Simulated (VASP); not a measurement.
The system is Sn2H3Br.

```xyz
6
Lattice="4.3602 0.0000 0.0000 -2.1801 3.7760 0.0000 0.0000 0.0000 7.0685" Properties=species:S:1:pos:R:3 pbc="T T T"
Sn    2.1801    1.2587    1.8451
Sn    0.0000    2.5173    5.2234
H     0.0000    0.0000    3.5343
H     2.1801    1.2587    4.5200
H     0.0000    2.5173    2.5485
Br    0.0000    0.0000    0.0000
```

The cell was built by a generator and needn't be a form met in nature.

```yaml
Program: VASP 6.6.1
Task: relaxation of cell and atoms
Functional: PBE
Potentials_or_basis: VASP PAW PBE potentials, release 64 (Sn_d, H, Br)
Cutoff: 520 eV
k_mesh: 4 × 4 × 2
Occupations: gaussian, width 0.15 eV
Spin: no spin polarisation
```

At the start: pressure -4.7 GPa; volume 19.40 Å³/atom.

Problem. How do energy, volume and symmetry change on relaxing?

Solution. Over 18 steps the energy falls by 260.1 meV/atom and the volume is 17.06 Å³/atom (-12.0 %); space group P-3m1 (No. 164, to 0.05 Å).

Step by step:
| step | energy change (eV) | largest force (eV/Å) | pressure (GPa) | volume (Å³) |
| --- | --- | --- | --- | --- |
| 1 | 0.0000 | 2.2307 | -4.70 | 116.38 |
| 2 | -0.6964 | 2.0681 | -3.29 | 107.06 |
| 3 | -0.8372 | 0.7497 | 13.80 | 82.08 |
| 4 | -1.2382 | 1.4331 | 1.57 | 94.90 |
| 5 | -1.2656 | 0.6930 | 5.22 | 89.80 |
| 6 | -1.2773 | 0.9782 | 4.36 | 91.16 |
| 7 | -1.4682 | 0.1498 | 2.63 | 95.59 |
| 8 | -1.4721 | 0.3347 | 1.99 | 96.52 |
| 9 | -1.5047 | 0.2288 | -0.36 | 100.71 |
| 10 | -1.5048 | 0.2246 | 0.02 | 100.34 |
| 11 | -1.5048 | 0.2267 | -0.20 | 100.55 |
| 12 | -1.5048 | 0.2261 | -0.11 | 100.47 |
| 13 | -1.5119 | 0.2130 | -0.11 | 100.44 |
| 14 | -1.5295 | 0.1734 | 0.04 | 100.33 |
| 15 | -1.5463 | 0.2845 | 0.43 | 100.12 |
| 16 | -1.5522 | 0.1495 | 0.64 | 100.47 |
| 17 | -1.5585 | 0.0425 | 0.65 | 101.32 |
| 18 | -1.5604 | 0.0425 | 0.00 | 102.37 |

Final structure:
```cif
data_structure
_symmetry_space_group_name_H-M 'P 1'
_symmetry_Int_Tables_number 1
_cell_length_a 4.0842
_cell_length_b 4.0842
_cell_length_c 7.0861
_cell_angle_alpha 90.000
_cell_angle_beta 90.000
_cell_angle_gamma 120.000
_cell_volume 102.37
loop_
_atom_site_label
_atom_site_type_symbol
_atom_site_fract_x
_atom_site_fract_y
_atom_site_fract_z
_atom_site_occupancy
Sn1 Sn 0.66667 0.33333 0.32124 1
Sn2 Sn 0.33333 0.66667 0.67876 1
H1 H 0.00000 0.00000 0.50000 1
H2 H 0.66667 0.33333 0.61444 1
H3 H 0.33333 0.66667 0.38556 1
Br1 Br 0.00000 0.00000 0.00000 1
```

Caveat: the k mesh is coarse (spacing up to 0.44 Å⁻¹), so the values aren't converged; the relaxation stopped at a loose force limit of 0.08 eV/Å, so its end isn't a converged minimum.

Timing: the PBE cell relaxation behind this (6 atoms in its input) took 3.8 min (wall time) on one MPI rank of AMD EPYC 7R43 (Zen 3). Command: `mpirun -np 1 vasp_std > vasp.out`. The host was shared with other jobs, which can slow a run.
